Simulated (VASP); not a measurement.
**How a change of volume changes GaSb (F-43m)**

Strain engineering needs slopes: what does a change of volume do to the lattice and the band edges of GaSb?

Program: VASP 6.6.1. Level of theory: PBEsol; plane waves and PAW (Ga_d, Sb), in the first sound run; inputs show where later runs differ. Results are calculated unless marked as measured.

## (1) The structure

It takes space group F-43m (No. 216, cubic). Conventional cell: a = 6.096 Å, b = 6.096 Å, c = 6.096 Å, α = 90.00°, β = 90.00°, γ = 90.00°. Nearest to Ga lie 4 Sb at 2.64 Å. Sb has 4 Ga at 2.64 Å nearest. Farther neighbours are not listed.

Coordinates:

```cif
data_structure
_symmetry_space_group_name_H-M 'F-43m'
_symmetry_Int_Tables_number 216
_cell_length_a 6.0960
_cell_length_b 6.0960
_cell_length_c 6.0960
_cell_angle_alpha 90.000
_cell_angle_beta 90.000
_cell_angle_gamma 90.000
_cell_volume 226.53
loop_
_atom_site_label
_atom_site_type_symbol
_atom_site_symmetry_multiplicity
_atom_site_Wyckoff_symbol
_atom_site_fract_x
_atom_site_fract_y
_atom_site_fract_z
_atom_site_occupancy
Ga1 Ga 4 a 0.00000 0.00000 0.00000 1
Sb1 Sb 4 d 0.25000 0.25000 0.75000 1
```

## (2) Relax the crystal, PBEsol

The series starts from the cell that this level prefers, so that zero strain is near zero stress.

Level: PBEsol; plane waves and PAW (Ga_d, Sb).

File INCAR:

```
SYSTEM = GaSb
PREC = Accurate
ENCUT = 450
EDIFF = 1E-07
NELM = 120
ISMEAR = 0
SIGMA = 0.02
LREAL = .FALSE.
ALGO = Normal
GGA = PS
NBANDS = 15
LASPH = .TRUE.
LORBIT = 11
LWAVE = .FALSE.
LCHARG = .FALSE.
KPAR = 16
IBRION = 2
NSW = 40
ISIF = 3
EDIFFG = -0.005
POTIM = 0.4
```

File POSCAR:

```
GaSb
1.0
    0.0000000000      3.0480000000      3.0480000000
    3.0480000000      0.0000000000      3.0480000000
    3.0480000000      3.0480000000      0.0000000000
Ga Sb
1 1
Direct
    0.0000000000      0.0000000000      0.0000000000
    0.2500000000      0.2500000000      0.2500000000
```

File KPOINTS:

```
Automatic mesh
0
Gamma
9 9 9
0 0 0
```

PAW data sets: Ga_d and Sb (PBE family, release 64).

Command:

```bash
> mpirun -np 16 vasp_std
```

Output:

```text
[banner, memory and clock lines left out]
running   16 mpi-ranks, on    1 nodes
[...]
|                                                                             |
|           W    W    AA    RRRRR   N    N  II  N    N   GGGG   !!!           |
|           W    W   A  A   R    R  NN   N  II  NN   N  G    G  !!!           |
|           W    W  A    A  R    R  N N  N  II  N N  N  G       !!!           |
|           W WW W  AAAAAA  RRRRR   N  N N  II  N  N N  G  GGG   !            |
|           WW  WW  A    A  R   R   N   NN  II  N   NN  G    G                |
|           W    W  A    A  R    R  N    N  II  N    N   GGGG   !!!           |
|                                                                             |
|     For optimal performance we recommend to set                             |
|       NCORE = 2 up to number-of-cores-per-socket                            |
|     NCORE specifies how many cores store one orbital (NPAR=cpu/NCORE).      |
|     This setting can greatly improve the performance of VASP for DFT.       |
[...]
DAV:  13    -0.815028012922E+01    0.19922E-07   -0.42437E-08   910   0.145E-03
   1 F= -.81502801E+01 E0= -.81502785E+01  d E =-.815028E+01
[...]
N       E                     dE             d eps       ncg     rms          rms(c)
DAV:   1    -0.816106315618E+01   -0.10783E-01   -0.13185E-01  1316   0.603E+00    0.575E-01
DAV:   2    -0.815304126665E+01    0.80219E-02   -0.14385E-02  1295   0.220E+00    0.264E-01
DAV:   3    -0.815105582180E+01    0.19854E-02   -0.21951E-03  1330   0.753E-01    0.596E-02
DAV:   4    -0.815084330785E+01    0.21251E-03   -0.23662E-04  1220   0.204E-01    0.201E-02
DAV:   5    -0.815082408184E+01    0.19226E-04   -0.14867E-05  1317   0.457E-02    0.562E-03
DAV:   6    -0.815082352619E+01    0.55566E-06   -0.22602E-06  1323   0.248E-02    0.246E-03
DAV:   7    -0.815082362907E+01   -0.10288E-06   -0.24118E-07  1134   0.556E-03    0.107E-03
DAV:   8    -0.815082367716E+01   -0.48085E-07   -0.26029E-08   721   0.125E-03
   2 F= -.81508237E+01 E0= -.81508002E+01  d E =-.543548E-03
 trial-energy change:   -0.000544  1 .order   -0.000568   -0.001140    0.000003
 step:   0.9969(harm=  0.9973)  dis= 0.00000  next Energy=    -8.150824 (dE=-0.544E-03)
 reached required accuracy - stopping structural energy minimisation
```

Wall time 6.8 s (16 MPI ranks of Intel Xeon 6975P-C (Granite Rapids), shared host); peak memory 3.1 GiB; 73 s of CPU time.

Lines that name or quote the potential files are left out of all logs, and their timing lines are given in words.

OUTCAR, selected parts (step 2):

```text
  Total       -0.0003826     -0.0003826     -0.0003826     -0.0000000     -0.0000000     -0.0000000
  in kB       -0.0107370     -0.0107370     -0.0107370     -0.0000000     -0.0000000     -0.0000000
  external PRESSURE =      -0.0107370 kB  Pullay stress =       0.0000000 kB

 POSITION                                       TOTAL-FORCE (eV/Angst)
 -----------------------------------------------------------------------------------
      3.05625      0.00000      3.05625        -0.000000     -0.000000      0.000000
      1.52813      1.52813      1.52813         0.000000      0.000000     -0.000000
 -----------------------------------------------------------------------------------
    total drift:                                0.000000      0.000000      0.000000

  FREE ENERGIE OF THE ION-ELECTRON SYSTEM (eV)
  ---------------------------------------------------
  free  energy   TOTEN  =        -8.1508236772 eV

  energy  without entropy=       -8.1507766538  energy(sigma->0) =       -8.15080017

 reached required accuracy - stopping structural energy minimisation

[... 3 further parts left out ...]
[key lines of the parts left out:]
E-fermi :   4.7709
```

Numbers from this step:

| Property | Result |
| --- | --- |
| energy(sigma→0) of the program | -8.1508 eV |
| stress, compression positive | xx, yy, zz 0.00, 0.00, 0.00 GPa |
| volume | 57.095 Å³ |
| ionic steps | 2 |

## (3) Relax at fixed volume, PBEsol

One member in full: the volume is scaled by 1.015, and the cell is held.

Level: PBEsol; plane waves and PAW (Ga_d, Sb).

Changes to INCAR since step 2:

```diff
@@ -15,7 +15,8 @@
 LCHARG = .FALSE.
-KPAR = 16
+KPAR = 4
 IBRION = 2
 NSW = 40
-ISIF = 3
-EDIFFG = -0.005
+ISIF = 2
+EDIFFG = -0.004
 POTIM = 0.4
+MAXMIX = 40
```

File POSCAR:

```
GaSb
1.0
    0.0000000000      3.0714580770      3.0714580770
    3.0714580770      0.0000000000      3.0714580770
    3.0714580770      3.0714580770      0.0000000000
Ga Sb
1 1
Direct
    0.0000000000      0.0000000000      0.0000000000
    0.2500000000      0.2500000000      0.2500000000
```

KPOINTS is that of step 2.

Command:

```bash
> mpirun -np 4 vasp_std
```

Output:

```text
[banner, memory and clock lines left out]
running    4 mpi-ranks, on    1 nodes
[...]
[... a notice as in an earlier step ...]

 LDA part: xc-table for (Slater+PW92), standard interpolation
 POSCAR, INCAR and KPOINTS ok, starting setup
[...]
entering main loop
       N       E                     dE             d eps       ncg     rms          rms(c)
DAV:   1     0.739592983106E+02    0.73959E+02   -0.80198E+03  1066   0.134E+03
DAV:   2    -0.281988445131E+01   -0.76779E+02   -0.73566E+02  1211   0.277E+02
DAV:   3    -0.815390216115E+01   -0.53340E+01   -0.53078E+01  1225   0.628E+01
DAV:   4    -0.824430368565E+01   -0.90402E-01   -0.90387E-01  1338   0.927E+00
[...]
DAV:  11    -0.814944551516E+01   -0.95475E-05   -0.12806E-05  1169   0.258E-02    0.431E-03
DAV:  12    -0.814944566640E+01   -0.15124E-06   -0.50565E-07  1365   0.693E-03    0.734E-04
DAV:  13    -0.814944567288E+01   -0.64783E-08   -0.41789E-08   910   0.144E-03
   1 F= -.81494457E+01 E0= -.81494245E+01  d E =-.814945E+01
[...]
reached required accuracy - stopping structural energy minimisation
```

Wall time 4.4 s (4 MPI ranks); peak memory 0.68 GiB.

From OUTCAR (step 3):

```text
  Total       -0.2638973     -0.2638973     -0.2638973      0.0000000      0.0000000     -0.0000000
  in kB       -7.2959476     -7.2959476     -7.2959476      0.0000000      0.0000000     -0.0000000
  external PRESSURE =      -7.2959476 kB  Pullay stress =       0.0000000 kB

 POSITION                                       TOTAL-FORCE (eV/Angst)
 -----------------------------------------------------------------------------------
      0.00000      0.00000      0.00000        -0.000000     -0.000000     -0.000000
      1.53573      1.53573      1.53573         0.000000      0.000000      0.000000
 -----------------------------------------------------------------------------------
    total drift:                               -0.000000     -0.000000      0.000000

  FREE ENERGIE OF THE ION-ELECTRON SYSTEM (eV)
  ---------------------------------------------------
  free  energy   TOTEN  =        -8.1494456729 eV

  energy  without entropy=       -8.1494033513  energy(sigma->0) =       -8.14942451

[... 2 parts as in an earlier step ...]

[... 2 further parts left out ...]
[key lines of the parts left out:]
E-fermi :   4.6137
```

This run gave:

```
energy(sigma→0) of the program : -8.1494 eV
stress, compression positive   : xx, yy, zz -0.73, -0.73, -0.73 GPa
ionic steps                    : 1
```

## (4) Band edges, TB-mBJ with spin-orbit coupling

Short lines in KPOINTS_OPT sample the zone centre along and across the axis, for masses, and the other valleys.

Level: TB-mBJ, spin-orbit coupling; plane waves and PAW (Ga_d, Sb).

File INCAR:

```
SYSTEM = GaSb
PREC = Accurate
ENCUT = 450
EDIFF = 1E-06
NELM = 150
ISMEAR = 0
SIGMA = 0.02
LREAL = .FALSE.
ALGO = Normal
METAGGA = MBJ
LASPH = .TRUE.
LNONCOLLINEAR = .TRUE.
MAGMOM = 0 0 0 0 0 0
NBANDS = 28
GGA_COMPAT = .FALSE.
LSORBIT = .TRUE.
LWAVE = .FALSE.
LCHARG = .FALSE.
KPAR = 4
```

POSCAR is that of step 3.

File KPOINTS:

```
Automatic mesh
0
Gamma
7 7 7
0 0 0
```

File KPOINTS_OPT:

```
Line mode
6
Line-mode
Reciprocal
  0.00000000   0.00000000   0.00000000
  0.02444189   0.02444189  -0.00000000

  0.00000000   0.00000000   0.00000000
 -0.00000000  -0.02444189  -0.02444189

  0.31000000   0.31000000   0.00000000
  0.50000000   0.50000000   0.00000000

  0.00000000   0.31000000   0.31000000
  0.00000000   0.50000000   0.50000000

  0.45000000   0.45000000   0.45000000
  0.50000000   0.50000000   0.50000000

  0.45000000   0.00000000   0.00000000
  0.50000000   0.00000000   0.00000000

  0.42500000   0.42500000   0.00000000
  0.42500000   0.44944189   0.02444189

  0.50000000   0.50000000   0.50000000
  0.48271698   0.51728302   0.50000000
```

Command:

```bash
> mpirun -np 4 vasp_ncl
```

Output:

```text
[banner, memory and clock lines left out]
running    4 mpi-ranks, on    1 nodes
[...]
[... a notice as in an earlier step ...]

 LDA part: xc-table for (None), standard interpolation
 POSCAR, INCAR and KPOINTS ok, starting setup
[...]
entering main loop
       N       E                     dE             d eps       ncg     rms          rms(c)
DAV:   1     0.526653934283E+03    0.52665E+03   -0.75720E+03  1748   0.147E+03
DAV:   2     0.423860343614E+03   -0.10279E+03   -0.98555E+02  1844   0.362E+02
DAV:   3     0.411520434789E+03   -0.12340E+02   -0.12193E+02  2032   0.104E+02
DAV:   4     0.411155494085E+03   -0.36494E+00   -0.36405E+00  1992   0.194E+01
[...]
DAV:  24     0.412654218331E+03    0.46564E-04   -0.26833E-09   856   0.462E-04    0.499E-05
DAV:  25     0.412654228065E+03    0.97343E-05   -0.84807E-10   856   0.290E-04    0.316E-05
DAV:  26     0.412654228770E+03    0.70507E-06   -0.25252E-10   856   0.176E-04
   1 F= 0.41265423E+03 E0= 0.41265423E+03  d E =-.218178E-29  mag=    -0.0000    -0.0000    -0.0000
 Start KPOINTS_OPT (optional k-point list driver)
k-point batch [1-30\48]
       N       E                     dE             ncg
DAV:   1     0.525398919408E+03   -0.75611E+04     1724
DAV:   2    -0.259438713075E+04   -0.31198E+04     1828
DAV:   3    -0.299569779723E+04   -0.40131E+03     2080
DAV:   4    -0.300925284152E+04   -0.13555E+02     1976
DAV:   5    -0.300961219520E+04   -0.35935E+00     2068
DAV:   6    -0.300963005087E+04   -0.17856E-01     2332
DAV:   7    -0.300963029523E+04   -0.24436E-03     2116
DAV:   8    -0.300963029755E+04   -0.23148E-05     1632
DAV:   9    -0.300963029780E+04   -0.25871E-06     1240
k-point batch [31-48\48]
       N       E                     dE             ncg
DAV:   1     0.555490097611E+04   -0.79210E+04     1036
DAV:   2     0.362844484898E+04   -0.19265E+04     1108
DAV:   3     0.339949148479E+04   -0.22895E+03     1220
DAV:   4     0.339272165477E+04   -0.67698E+01     1180
DAV:   5     0.339255920741E+04   -0.16245E+00     1228
DAV:   6     0.339254860941E+04   -0.10598E-01     1496
DAV:   7     0.339254852657E+04   -0.82836E-04     1232
DAV:   8     0.339254852558E+04   -0.99548E-06      908
```

Wall time 58 s (4 MPI ranks); peak memory 1.4 GiB; 3.8 min of CPU time.

From OUTCAR (step 4):

```text
  LATTYP: Found a face centered cubic cell.
 ALAT       =     6.1429161540

 Subroutine GETGRP returns: Found 24 space group operations
 (whereof 24 operations were pure point group operations)

The static configuration has the point symmetry T_d .

 Found     30 irreducible k-points:

   k-points           NKPTS =     30   k-points in BZ     NKDIM =     30   number of bands    NBANDS=     28

   dimension x,y,z NGX =    30 NGY =   30 NGZ =   30
   dimension x,y,z NGXF=    60 NGYF=   60 NGZF=   60

   ENCUT  =  450.0 eV  33.07 Ry    5.75 a.u.   7.51  7.51  7.51*2*pi/ulx,y,z

   NELECT =      18.0000    total number of electrons

 E-fermi :   5.0497

 k-point     1 :       0.0000    0.0000    0.0000
  band No.  band energies     occupation
    ...
     14       4.2262      1.00000
     15       4.8966      1.00000
     16       4.8966      1.00000
     17       4.8966      1.00000
     18       4.8966      1.00000
     19       5.4565      0.00000
     20       5.4565      0.00000
     21       7.6602      0.00000
     22       7.6602      0.00000
     23       7.8488      0.00000
    ...

 k-point     2 :       0.1429    0.0000    0.0000
  band No.  band energies     occupation
    ...
     14       2.6295      1.00000
     15       4.1891      1.00000
     16       4.1891      1.00000
     17       4.5990      1.00000
     18       4.5994      1.00000
     19       6.2573      0.00000
     20       6.2573      0.00000
     21       8.1211      0.00000
     22       8.1211      0.00000
     23       8.2580      0.00000
    ...

  Total      -69.1146685    -69.1146685    -69.1146685     -0.0000000      0.0000000     -0.0000000
  in kB    -1910.8079542  -1910.8079542  -1910.8079542     -0.0000000      0.0000000     -0.0000000
  external PRESSURE =   -1910.8079542 kB  Pullay stress =       0.0000000 kB

 POSITION                                       TOTAL-FORCE (eV/Angst)
 -----------------------------------------------------------------------------------
      0.00000      0.00000      0.00000         0.000000      0.000000      0.000000
      1.53573      1.53573      1.53573        -0.000000     -0.000000     -0.000000
 -----------------------------------------------------------------------------------
    total drift:                                0.000002      0.000002      0.000002

  FREE ENERGIE OF THE ION-ELECTRON SYSTEM (eV)
  ---------------------------------------------------
  free  energy   TOTEN  =       412.6542287704 eV

  energy  without entropy=      412.6542287704  energy(sigma->0) =      412.65422877

 Spin-Orbit-Coupling matrix elements
 Ion:    1  E_soc:     -0.0116193
 Ion:    2  E_soc:     -0.1188167

[... 1 part as in an earlier step ...]

[... 7 further parts left out ...]
```

## (5) Band edges, r2SCAN

Short lines in KPOINTS_OPT sample the zone centre along and across the axis, for masses, and the other valleys.

Level: r2SCAN; plane waves and PAW (Ga_d, Sb).

File INCAR:

```
SYSTEM = GaSb
PREC = Accurate
ENCUT = 450
EDIFF = 1E-06
NELM = 100
ISMEAR = 0
SIGMA = 0.02
LREAL = .FALSE.
ALGO = Normal
METAGGA = R2SCAN
LASPH = .TRUE.
NBANDS = 14
LWAVE = .FALSE.
LCHARG = .FALSE.
KPAR = 4
```

POSCAR is that of step 4.

KPOINTS is that of step 4.

KPOINTS_OPT is that of step 4.

Command:

```bash
> mpirun -np 4 vasp_std
```

Output:

```text
[... set-up lines as in an earlier step ...]
 entering main loop
       N       E                     dE             d eps       ncg     rms          rms(c)
DAV:   1     0.440429157426E+02    0.44043E+02   -0.82497E+03   568   0.148E+03
DAV:   2    -0.338543485800E+02   -0.77897E+02   -0.75041E+02   632   0.289E+02
DAV:   3    -0.393318453883E+02   -0.54775E+01   -0.54617E+01   686   0.684E+01
DAV:   4    -0.394269029816E+02   -0.95058E-01   -0.95043E-01   664   0.102E+01
[...]
DAV:  12    -0.375936473993E+02   -0.10674E-06   -0.15510E-05   662   0.620E-02    0.607E-03
DAV:  13    -0.375936441060E+02    0.32932E-05   -0.61062E-06   626   0.483E-02    0.852E-04
DAV:  14    -0.375936443020E+02   -0.19601E-06   -0.36241E-07   316   0.780E-03
   1 F= -.37593644E+02 E0= -.37593644E+02  d E =-.549222E-14
 Start KPOINTS_OPT (optional k-point list driver)
k-point batch [1-20\48]
       N       E                     dE             ncg
DAV:   1    -0.298286654897E+03   -0.43880E+04      560
DAV:   2    -0.194026245824E+04   -0.16420E+04      596
DAV:   3    -0.206536768000E+04   -0.12511E+03      680
DAV:   4    -0.206799830610E+04   -0.26306E+01      624
DAV:   5    -0.206806082021E+04   -0.62514E-01      692
DAV:   6    -0.206806349327E+04   -0.26731E-02      760
DAV:   7    -0.206806351119E+04   -0.17917E-04      660
DAV:   8    -0.206806351143E+04   -0.24472E-06      412
[...]
k-point batch [41-48\48]
       N       E                     dE             ncg
DAV:   1     0.577854760293E+04   -0.42965E+04      224
DAV:   2     0.514807316710E+04   -0.63047E+03      236
DAV:   3     0.510353490293E+04   -0.44538E+02      254
DAV:   4     0.510268838534E+04   -0.84652E+00      314
DAV:   5     0.510266931369E+04   -0.19072E-01      276
DAV:   6     0.510266826141E+04   -0.10523E-02      354
DAV:   7     0.510266825328E+04   -0.81322E-05      266
DAV:   8     0.510266825280E+04   -0.47748E-06      258
```

Run time: 17 s. Hardware: 4 MPI ranks; peak memory 0.68 GiB.

OUTCAR, selected parts (step 5):

```text
  Total       -0.0995370     -0.0995370     -0.0995370      0.0000000      0.0000000      0.0000000
  in kB       -2.7518929     -2.7518929     -2.7518929      0.0000000      0.0000000      0.0000000
  external PRESSURE =      -2.7518929 kB  Pullay stress =       0.0000000 kB

 POSITION                                       TOTAL-FORCE (eV/Angst)
 -----------------------------------------------------------------------------------
      0.00000      0.00000      0.00000         0.000000      0.000000      0.000000
      1.53573      1.53573      1.53573        -0.000000     -0.000000     -0.000000
 -----------------------------------------------------------------------------------
    total drift:                               -0.000012     -0.000012     -0.000012

  FREE ENERGIE OF THE ION-ELECTRON SYSTEM (eV)
  ---------------------------------------------------
  free  energy   TOTEN  =       -37.5936443020 eV

  energy  without entropy=      -37.5936443020  energy(sigma->0) =      -37.59364430

[... 1 part as in an earlier step ...]

[... 2 further parts left out ...]
[key lines of the parts left out:]
E-fermi :   4.6596
```

Read from the output:

| Quantity | Value |
| --- | --- |
| energy(sigma→0) of the program | -37.5936 eV |
| stress, compression positive | xx, yy, zz -0.28, -0.28, -0.28 GPa |

The run ends at a pressure of -0.28 GPa.

(Continued in part 2 of 2.)

[Lines on the potential files, build, host, timing and source positions are cut from VASP's logs without a mark.]

[Logs are printed without paths, hosts, clocks, repeated set-up lines and the standing remarks that a program may print on its own settings, such as how far it seeks lower states.]

[Hosts, paths, dates, database ids (printed as entryN), source tags and the programs' standing remarks are cut or masked in the printed files.]

[In band tables of VASP the shares of atoms and orbitals are scaled to a sum of 1 inside the atoms' spheres.]
